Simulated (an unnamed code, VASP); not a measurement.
# Cross-check of PtSeS between VASP and the unnamed code

Wanted: the spread between two codes on one cell, functional and k mesh. The cell is taken from a series of runs on this material, whose earlier steps may have relaxed, scaled, displaced or heated it; both programs get it as it stands.

Main program and level: unnamed code; plane waves, with VASP 6.6.1 beside it; PBEsol.

## 1. Starting point

The cell holds 3 atoms: 1 Pt, 1 S and 1 Se. Its edges and angles: a = 3.761 Å, b = 3.653 Å, c = 30.000 Å, α = 90.0°, β = 90.0°, γ = 121.0°. Vacuum lies along c.

## 2. The unnamed code: zone-centre phonons, PBEsol, pair 1

The unnamed code runs on its PAW soft_1 files.

Second derivatives magnify differences that forces hide, and they need a tight electronic threshold.

input.yaml reads:

```yaml
crystal:
  lattice:
    - [3.7606209272, 0.0, 0.0]
    - [-1.8803104636, 3.1315319779, 0.0]
    - [0.0, 0.0, 30.0]
  atoms:
    - { symbol: Pt, position: [0.0004340359, 0.0008680717, 0.3336067945] }
    - { symbol: S, position: [0.3369223445, 0.6738446889, 0.3721158639] }
    - { symbol: Se, position: [0.6626436197, 0.3252872394, 0.2909440084] }
  periodic: [true, true, false]
kpoints:
  mp_grid: { grid: [9, 9, 1] }
hamiltonian:
  xc: pbesol
  pseudopotentials: { kind: paw, paw: { folder: soft_1 }, xc_functional: pbe }
scf:
  occupations: { method: fixed }
output:
  eigenvalues: true
phonons:
  method: dfpt
```

On the command line:

```console
dft run input.yaml --threads 4 --pin off --max-ram 16384MiB --backend cpu --events-out ev --progress --plain --runs-dir out
```

Numbers of over 12 decimals in the logs are rounded to 6 here.

Log:

```text
zone centre: on kpoints.mp_grid the ground state, and the responses unless they are solved on pairs of k-points, stand on 25 of the mesh's 81 k-points, reduced under 2 symmetry operations, with k and −k counted as one. Each operation leaves every solved displacement unchanged or reverses it
Engine: dft, aarch64-unknown-linux-gnu
Pseudopotentials: kind: paw
Pseudopotential: Pt, paw, valence charge 18, recommended cutoff 420 eV (normal), soft_1/Pt.paw
Pseudopotential: S, paw, valence charge 6, recommended cutoff 420 eV (normal), soft_1/S.paw
Pseudopotential: Se, paw, valence charge 16, recommended cutoff 420 eV (normal), soft_1/Se.paw
Functional definition: PBEsol
  exchange = pbesol_x
  correlation = pbesol_c
Crystal: 3 atoms, lattice volume = 353.295 Å³
Basis set: ecut = 420 eV, 6881 PW (Γ), exchange–correlation on 54×54×432 points (8 copies of the dense FFT grid, shifted against one another)
Bands: 24, of which v1, the nominal top of the filled ones, is band 20 counted from 1 (19 counted from 0)
Symmetry: 2 space group operations
k-points: 25 of 81 (time reversal used)
Non-local potential: Pt, projectors of the file, l = 0: 3, l = 1: 2, l = 2: 2, l = 3: 1
Non-local potential: S, projectors of the file, l = 0: 2, l = 1: 2, l = 2: 1
Non-local potential: Se, projectors of the file, l = 0: 2, l = 1: 2, l = 2: 3, l = 3: 1
PAW form: soft (Blöchl's): semilocal exchange-correlation on the pseudo side does not see the compensation charge
PAW frozen core: Pt, regenerated for the run's functional, and the local potential with it (the file was generated under x = pbe(κ = 0.804, μ = 0.219515), c = pbe(β = 0.066725))
PAW frozen core: S, regenerated for the run's functional, and the local potential with it (the file was generated under x = pbe(κ = 0.804, μ = 0.219515), c = pbe(β = 0.066725))
PAW frozen core: Se, regenerated for the run's functional, and the local potential with it (the file was generated under x = pbe(κ = 0.804, μ = 0.219515), c = pbe(β = 0.066725))
PAW one-centre angular grid: Pt, 590 points (default); XC on 64 Gauss nodes
PAW one-centre angular grid: S, 110 points (default); XC on 64 Gauss nodes
PAW one-centre angular grid: Se, 590 points (default); XC on 64 Gauss nodes
Initial density: superposition of atomic densities (neutral atoms: chi_scale 0, normalization atom)
Initial wavefunctions: pseudopotential atomic-orbital guess
Functional: x = pbesol(κ = 0.804, μ = 0.123457), c = pbesol(β = 0.046)
SCF iter   1: F=—  HF=-18696.689381 eV  |F-HF|=—  |Δ(HF+E_count)|=         —  Δρ=3.71e-2  dr2=5.81e0  ethr=3.10e-3  ⟨swp⟩=7.0  Hψ=3095  notcnv=0  defer=49
preconditioner: auto → Resta (q_TF=auto, 1.898 Å⁻¹)  ε∞=2.1  [insulator: Δε(μ)=1.614 eV  Ē_g=9.006 eV  n_scr=18 (ndim 8)  ℏωp=9.3 eV  f_vac=0.792  ε∞_Penn≈2.1  vacuum switching on, ρ_ref=5.9e-3 e/Å³]
SCF iter   2: F=—  HF=-18696.337608 eV  |F-HF|=—  |Δ(HF+E_count)|=   3.52e-1  Δρ=2.42e-2  dr2=4.33e0  ethr=3.10e-3  ⟨swp⟩=4.5  Hψ=1881  notcnv=0  defer=50
SCF iter   3: F=—  HF=-18695.587705 eV  |F-HF|=—  |Δ(HF+E_count)|=   7.50e-1  Δρ=8.78e-3  dr2=2.95e-1  ethr=3.10e-3  ⟨swp⟩=4.1  Hψ=1458  notcnv=0  defer=50
SCF iter   4: F=—  HF=-18695.613175 eV  |F-HF|=—  |Δ(HF+E_count)|=   2.55e-2  Δρ=6.43e-3  dr2=5.86e-1  ethr=7.36e-4  ⟨swp⟩=4.1  Hψ=1407  notcnv=0  defer=50
SCF iter   5: F=—  HF=-18695.558004 eV  |F-HF|=—  |Δ(HF+E_count)|=   5.52e-2  Δρ=1.08e-3  dr2=1.28e-2  ethr=7.36e-4  ⟨swp⟩=3.5  Hψ=947  notcnv=0  defer=50
SCF iter   6: F=—  HF=-18695.556142 eV  |F-HF|=—  |Δ(HF+E_count)|=   1.86e-3  Δρ=3.75e-4  dr2=1.42e-3  ethr=3.20e-5  ⟨swp⟩=4.1  Hψ=1393  notcnv=0  defer=50
SCF iter   7: F=—  HF=-18695.556061 eV  |F-HF|=—  |Δ(HF+E_count)|=   8.10e-5  Δρ=1.01e-4  dr2=5.36e-5  ethr=3.54e-6  ⟨swp⟩=2.7  Hψ=1007  notcnv=0  defer=50
SCF iter   8: F=—  HF=-18695.556085 eV  |F-HF|=—  |Δ(HF+E_count)|=   2.38e-5  Δρ=2.56e-5  dr2=2.05e-6  ethr=1.34e-7  ⟨swp⟩=3.6  Hψ=1309  notcnv=0  defer=50
SCF iter   9: F=—  HF=-18695.556192 eV  |F-HF|=—  |Δ(HF+E_count)|=   1.07e-4  Δρ=7.38e-6  dr2=2.96e-7  ethr=5.13e-9  ⟨swp⟩=3.6  Hψ=1378  notcnv=0  defer=50
SCF iter  10: F=—  HF=-18695.556192 eV  |F-HF|=—  |Δ(HF+E_count)|=   1.24e-7  Δρ=1.66e-6  dr2=1.62e-8  ethr=7.40e-10  ⟨swp⟩=3.5  Hψ=1247  notcnv=0  defer=50
SCF iter  11: F=—  HF=-18695.556192 eV  |F-HF|=—  |Δ(HF+E_count)|=   1.52e-8  Δρ=6.18e-7  dr2=1.33e-9  ethr=4.06e-11  ⟨swp⟩=3.4  Hψ=1270  notcnv=0  defer=50
SCF iter  12: F=—  HF=-18695.556192 eV  |F-HF|=—  |Δ(HF+E_count)|=   1.31e-9  Δρ=3.38e-7  dr2=1.90e-9  ethr=3.32e-12  ⟨swp⟩=3.6  Hψ=1395  notcnv=0  defer=50
SCF iter  13: F=—  HF=-18695.556192 eV  |F-HF|=—  |Δ(HF+E_count)|=  1.09e-10  Δρ=1.86e-7  dr2=7.16e-10  ethr=3.32e-12  ⟨swp⟩=2.3  Hψ=843  notcnv=0  defer=50
SCF iter  14: F=—  HF=-18695.556192 eV  |F-HF|=—  |Δ(HF+E_count)|=  5.09e-11  Δρ=7.07e-8  dr2=1.11e-10  ethr=1.79e-12  ⟨swp⟩=1.6  Hψ=669  notcnv=0  defer=50
SCF iter  15: F=-18695.556192 eV  HF=-18695.556192 eV  |F-HF|=1.46e-11  |Δ(HF+E_count)|=  2.18e-11  Δρ=1.36e-8  dr2=7.35e-13  ethr=1.00e-12  ⟨swp⟩=24.7  Hψ=6125  notcnv=0
SCF 1 converged in 15 iterations: F = -18695.556192 eV  dr2 = 7.35e-13
  greatest PAW one-centre occupation: 1.000 electrons in one spin orbital (limit 2), on the Pt atom at site 0 (counted from 0), in its partial waves of l = 0
DFPT response loops at Γ: preconditioner auto → none (the input reference at scf.mixing.eps_inf says where Resta's filter doesn't serve); β = 0.50; Broyden in place of MSR1
SCF converged after 15 iterations
Free energy (F): -18695.556192 eV
Harris-Foulkes:  -18695.556192 eV  (|F-HF|=1.46e-11)
Internal energy: -18695.556192 eV  (E = F + TS)
E sigma→0 (E₀):  -18695.556192 eV
Fermi energy:    -5.921906 eV
--- Per-component energies (eV) ---
  E_band       = -1334.231745
  E_kinetic    = 810.169493
  E_local      = -83042.053798  (includes V_loc(G=0)·N_el)
  E_nonlocal   = -111.272656
  E_hartree    = 40985.264214
  E_xc         = -402.393988
  E_vxc        = -442.206190  (∫ρ·V_xc dr)
  E_paw        = -12024.422047  (= ΣΔE_a)
  E_vpaw       = -519.397757  (= ΣTr[D̂ρ^β])
  E_aug_tail   = 0.000765  (compensation charges beyond the density's cutoff)
  E_ewald      = 35087.794392
  E_core_change = 1.357432  (= ΣΔE_core)
  E_smearing   = -0.000000  (= −TS)
  E_closure    = 0.000000  (closes the sum)
  Σ components = -18695.556192   (vs F -18695.556192, Δ=0.00e0)
--- Band table (eV; the first three rows and the last of 25) ---
  k-point 0: bands = [... 16 lower, -7.0744, -6.5685, -6.4145, -6.1339, -2.9600, -2.9461, -1.2199, -0.5063]
  k-point 1: bands = [... 16 lower, -7.5142, -6.4577, -6.3873, -6.0022, -3.6906, -3.1576, -0.8455, -0.0718]
  k-point 2: bands = [... 16 lower, -8.0591, -6.5654, -6.4618, -5.9290, -4.5249, -3.3985, -0.2395, -0.0478]
  k-point 24: bands = [... 16 lower, -8.4488, -7.5382, -7.3021, -6.2432, -4.2557, -3.9187, 0.4590, 0.9813]
--- Phonons (Γ-DFPT): 9 representative perturbations + reference, on 25 of 81 k-points (Σ response iterations 47) ---
  k mesh reduced under 2 symmetry operations, with k and −k counted as one. Each operation leaves every solved displacement unchanged or reverses it
  ASR residual: 5.341e-5 → 0.000e0 eV/Å²; symmetrization residual: 9.704e-6 eV/Å²
  ASR residual per site (eV/Å²): 5.34e-5 2.91e-5 3.15e-6
  Γ frequencies (cm⁻¹): 0.00 0.00 0.00 201.75 207.77 221.60 272.83 288.51 312.23
  non-analytic LO–TO correction: not included (Born effective charges unavailable; polar crystals: no LO–TO splitting at Γ)
```

It took 74 s on 4 threads of Arm Neoverse V2, shared host; peak memory 1.2 GiB.

The column dr2 measures how far the density is from self-consistency, as an energy; F and HF (Harris–Foulkes) agree once it is small.

(Part 1 of 3 ends here.)

[Lines on the potential files, build, host, timing and source positions are cut from VASP's logs without a mark.]

[Logs are printed without paths, hosts, clocks, repeated set-up lines and the standing remarks that a program may print on its own settings, such as how far it seeks lower states.]

[Hosts, paths, dates, database ids (printed as entryN), source tags and the programs' standing remarks are cut or masked in the printed files.]

[VASP runs that did not converge can be left out without a line of their own.]
